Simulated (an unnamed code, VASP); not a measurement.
# Zr2CCl2 (Zr2CCl2 MXene monolayer) in two plane-wave programs, part 2 of 2

Aim: how closely do two programs agree when they are given the same cell, functional and k mesh? Of the first pair: The structure shown is the start of the unnamed-code relaxation below; VASP solves that cell, so the two are compared at the walk's first step.

VASP 6.6.1 and the unnamed code.

So far: Set-up; the unnamed code: relaxation, PBE with D3(BJ); VASP: single point, PBE with D3(BJ), start cell, pair 1.

## Step 3: VASP: single point, PBE with D3(BJ), start cell, pair 1 (continued)

Level of this step: PBE with D3(BJ); plane waves and PAW (Cl, Zr_sv, C) (VASP).

Numbers of over 12 decimals in the logs are rounded to 6 here.

Parts of OUTCAR (step 3):

```text
ion  position               nearest neighbor table
   1  0.333  0.667  0.429-   3 2.59   3 2.59   3 2.60
   2  0.667  0.333  0.571-   4 2.60   4 2.60   4 2.60
   3  0.667  0.333  0.470-   5 2.30   5 2.30   5 2.30   1 2.59   1 2.59   1 2.60   4 3.22   4 3.22
                             4 3.22
   4  0.333  0.667  0.530-   5 2.30   5 2.30   5 2.30   2 2.60   2 2.60   2 2.60   3 3.22   3 3.22
                             3 3.22
   5  0.000  0.000  0.500-   4 2.30   3 2.30   4 2.30   3 2.30   3 2.30   4 2.30

  LATTYP: Found a hexagonal cell.
 ALAT       =     3.2890000000
 C/A-ratio  =    13.1446758893

 Subroutine GETGRP returns: Found 12 space group operations
 (whereof 12 operations were pure point group operations)

The static configuration has the point symmetry D_3d.

 Found     19 irreducible k-points:

   k-points           NKPTS =     19   k-points in BZ     NKDIM =     19   number of bands    NBANDS=     27

   dimension x,y,z NGX =    24 NGY =   24 NGZ =  324
   dimension x,y,z NGXF=    48 NGYF=   48 NGZF=  648

   ENCUT  =  520.0 eV  38.22 Ry    6.18 a.u.   6.12  6.12 80.38*2*pi/ulx,y,z

   NELECT =      42.0000    total number of electrons

 k-points in reciprocal lattice and weights: Automatic mesh
   0.00000000  0.00000000  0.00000000       0.007
   0.08333333  0.00000000  0.00000000       0.042
   0.16666667  0.00000000  0.00000000       0.042
   0.25000000  0.00000000  0.00000000       0.042
   0.33333333  0.00000000  0.00000000       0.042
   0.41666667  0.00000000  0.00000000       0.042
   0.50000000  0.00000000  0.00000000       0.021
   0.08333333  0.08333333  0.00000000       0.042
   0.16666667  0.08333333  0.00000000       0.083
[...]
0.33333333  0.25000000  0.00000000       0.083
   0.33333333  0.33333333  0.00000000       0.014

 dipolmoment           0.000000      0.000000      0.000014 electrons x Angstroem

 average (electrostatic) potential at core
       1 -98.8785       2 -98.8783       3 -85.3374       4 -85.3373       5 -55.7579

 E-fermi :  -1.3190

 k-point     1 :       0.0000    0.0000    0.0000
  band No.  band energies     occupation
    ...
     17      -5.4880      2.00000
     18      -5.1954      2.00000
     19      -3.6978      2.00000
     20      -3.6978      2.00000
     21      -1.6526      1.99747
     22      -0.9994      0.00334
     23      -0.9994      0.00334
     24       0.9000      0.00000
     25       0.9162      0.00000
     26       0.9224      0.00000
    ...

 k-point     2 :       0.0833    0.0000    0.0000
  band No.  band energies     occupation
    ...
     17      -5.5342      2.00000
     18      -5.0848      2.00000
     19      -4.0087      2.00000
     20      -3.7722      2.00000
     21      -1.5965      1.99225
     22      -1.1876      0.13460
     23      -0.8383      0.00013
     24       0.6165      0.00000
     25       0.8541      0.00000
     26       0.8724      0.00000
    ...

 k-point     3 :       0.1667    0.0000    0.0000
  band No.  band energies     occupation
    ...
     17      -5.6647      2.00000
     18      -5.0450      2.00000
     19      -4.5106      2.00000
     20      -3.8936      2.00000
     21      -2.0370      2.00000
     22      -0.9858      0.00255
     23      -0.3906      0.00000
     24       0.3758      0.00000
     25       0.7676      0.00000
     26       0.9789      0.00000
    ...

 Edisp (eV)   -1.51592

  Total       3.96589     3.96589    -0.38999    -0.00000     0.00000    -0.00000
  in kB      15.68842    15.68843    -1.54273    -0.00000     0.00000    -0.00000
  external pressure =        9.94 kB  Pullay stress =        0.00 kB

  energy-cutoff  :      520.00
  volume of cell :      405.02
      direct lattice vectors                 reciprocal lattice vectors
     3.289000000  0.000000000  0.000000000     0.304043782  0.175539732  0.000000000
    -1.644500000  2.848358000  0.000000000     0.000000000  0.351079464  0.000000000
     0.000000000  0.000000000 43.232839000     0.000000000  0.000000000  0.023130565

 POSITION                                       TOTAL-FORCE (eV/Angst)
 -----------------------------------------------------------------------------------
     -0.00000      1.89890     18.55000        -0.000000      0.000000     -0.610955
      1.64450      0.94945     24.68284         0.000000     -0.000000      0.610955
      1.64450      0.94945     20.31867         0.000000     -0.000000      1.575510
     -0.00000      1.89890     22.91417         0.000000      0.000000     -1.575510
      0.00000      0.00000     21.61642        -0.000000      0.000000      0.000000
 -----------------------------------------------------------------------------------
    total drift:                               -0.000000      0.000000      0.003304

  FREE ENERGIE OF THE ION-ELECTRON SYSTEM (eV)
  ---------------------------------------------------
  free  energy   TOTEN  =       -38.6509325356 eV

  energy  without entropy=      -38.6378499135  energy(sigma->0) =      -38.64439122

 vacuum level on the upper side and lower side of the slab         2.634         2.634

 total charge
# of ion       s       p       d       tot
------------------------------------------
    1        1.604   3.567   0.000   5.170
    2        1.604   3.567   0.000   5.170
    3        2.165   6.015   1.714   9.894
    4        2.165   6.015   1.714   9.894
    5        0.878   1.510   0.000   2.388
--------------------------------------------------
tot          8.416  20.673   3.429  32.518

[... 3 further parts left out ...]
```

## Step 4: Comparison

Known differences besides the potentials themselves: the unnamed code cuts the interaction across the vacuum, VASP repeats the sheet with a dipole correction (LDIPOL); the cutoff is 420 eV in the unnamed code and 520 eV in VASP. Total energies have different zeros and are not compared.

Forces (eV/Å; atoms numbered as in POSCAR):

```
atom       unnamed x, y, z          VASP x, y, z
 Cl1  0.000, 0.000, -0.600  0.000, 0.000, -0.611
 Cl2   0.000, 0.000, 0.600   0.000, 0.000, 0.611
 Zr3   0.000, 0.000, 1.581   0.000, 0.000, 1.576
 Zr4  0.000, 0.000, -1.581  0.000, 0.000, -1.576
  C5   0.000, 0.000, 0.000   0.000, 0.000, 0.000
```

The forces differ by 4.5 meV/Å r.m.s., which is 0.7 % of the r.m.s. force of 0.617 eV/Å (both taken over all components). Where the cell holds vacuum, a pressure given here is an average over it and none of the material.

## Step 5: unnamed code: relaxation, PBE with D3(BJ)

This run makes the geometry at which the two programs are then compared.

The structure compared here is the end of the unnamed-code relaxation.

This is the run of step 2 again, met here at its other cell.

## Step 6: VASP: single point, PBE with D3(BJ), relaxed cell, pair 2

The same cell, functional, mesh and smearing now go to VASP, with its own data sets.

The input, INCAR:

```
SYSTEM = Zr2CCl2
PREC = Accurate
ENCUT = 520
EDIFF = 1E-06
NELM = 120
ISMEAR = -1
SIGMA = 0.05
LREAL = .FALSE.
ALGO = Normal
GGA = PE
IVDW = 12
NBANDS = 27
LASPH = .TRUE.
LORBIT = 11
LWAVE = .FALSE.
LCHARG = .FALSE.
ISIF = 2
LDIPOL = .TRUE.
IDIPOL = 3
DIPOL = 0.5 0.5 0.5
LVHAR = .TRUE.
GGA_COMPAT = .FALSE.
NELMDL = -8
KPAR = 2
```

The input, POSCAR:

```
Zr2CCl2
1.0
    3.4103857495      0.0000000000      0.0000000000
   -1.7051928747      2.9534806958      0.0000000000
    0.0000000000      0.0000000000     43.2328385146
Cl Zr C
2 2 1
Direct
    0.3333333333      0.6666666667      0.4309092942
    0.6666666667      0.3333333333      0.5690907058
    0.6666666667      0.3333333333      0.4723267605
    0.3333333333      0.6666666667      0.5276732395
    0.0000000000      0.0000000000      0.5000000000
```

The input, KPOINTS:

```
Automatic mesh
0
Gamma
12 12 1
0 0 0
```

Potentials, in the order of the species: Cl, Zr_sv and C (PBE family, release 64).

On the command line:

```console
$ mpirun -np 2 vasp_std
```

The program printed:

```text
[... set-up lines as in an earlier step ...]
 entering main loop
       N       E                     dE             d eps       ncg     rms          rms(c)
DAV:   1     0.426467547697E+03    0.42647E+03   -0.18348E+04  1266   0.119E+03
DAV:   2     0.151136649073E+02   -0.41135E+03   -0.40495E+03  1440   0.300E+02
DAV:   3    -0.399146170623E+02   -0.55028E+02   -0.54752E+02  1478   0.105E+02
DAV:   4    -0.435497755725E+02   -0.36352E+01   -0.36279E+01  1651   0.239E+01
[...]
DAV:  24    -0.374886156330E+02   -0.34457E-05   -0.62826E-08   808   0.857E-04    0.198E-04
DAV:  25    -0.374886174178E+02   -0.17848E-05   -0.35546E-08   819   0.578E-04    0.107E-04
DAV:  26    -0.374886179127E+02   -0.49488E-06   -0.95692E-09   718   0.364E-04
   1 F= -.38923461E+02 E0= -.38918971E+02  d E =-.897926E-02
```

OUTCAR, selected parts (step 6):

```text
 Edisp (eV)   -1.43484

  Total       0.01177     0.01177     0.02462     0.00000     0.00000    -0.00000
  in kB       0.04331     0.04331     0.09060     0.00000     0.00000    -0.00000
  external pressure =        0.06 kB  Pullay stress =        0.00 kB

 POSITION                                       TOTAL-FORCE (eV/Angst)
 -----------------------------------------------------------------------------------
     -0.00000      1.96899     18.62943        -0.000000      0.000000     -0.007708
      1.70519      0.98449     24.60341         0.000000     -0.000000      0.007708
      1.70519      0.98449     20.42003        -0.000000     -0.000000     -0.010072
     -0.00000      1.96899     22.81281         0.000000      0.000000      0.010072
      0.00000      0.00000     21.61642         0.000000      0.000000      0.000000
 -----------------------------------------------------------------------------------
    total drift:                                0.000000     -0.000000      0.000000

  FREE ENERGIE OF THE ION-ELECTRON SYSTEM (eV)
  ---------------------------------------------------
  free  energy   TOTEN  =       -38.9234605951 eV

  energy  without entropy=      -38.9144813346  energy(sigma->0) =      -38.91897096

[... 1 part as in an earlier step ...]

[... 2 further parts left out ...]
[key lines of the parts left out:]
E-fermi :  -1.7855
```

## Step 7: Comparison

The largest component of a force difference here is 10 meV/Å. Where the cell holds vacuum, a pressure given here is an average over it and none of the material.

## Step 8: Results

```yaml
r_m_s_force_difference_single_point_pbe_with_d3_bj_start_cell_pair_1: 0.73 % of the r.m.s. force
r_m_s_force_difference_single_point_pbe_with_d3_bj_relaxed_cell_pair_2: 4.6 meV/Å
```

In words: The r.m.s. force difference is 4.6 meV/Å (single point, PBE with D3(BJ), relaxed cell, pair 2), within the 12 meV/Å picked in this series as the mark of a large difference. How closely two codes agree says nothing of how well the functional describes the real material.

[Lines on the potential files, build, host, timing and source positions are cut from VASP's logs without a mark.]

[Logs are printed without paths, hosts, clocks, repeated set-up lines and the standing remarks that a program may print on its own settings, such as how far it seeks lower states.]

[Hosts, paths, dates, database ids (printed as entryN), source tags and the programs' standing remarks are cut or masked in the printed files.]

[VASP runs that did not converge can be left out without a line of their own.]
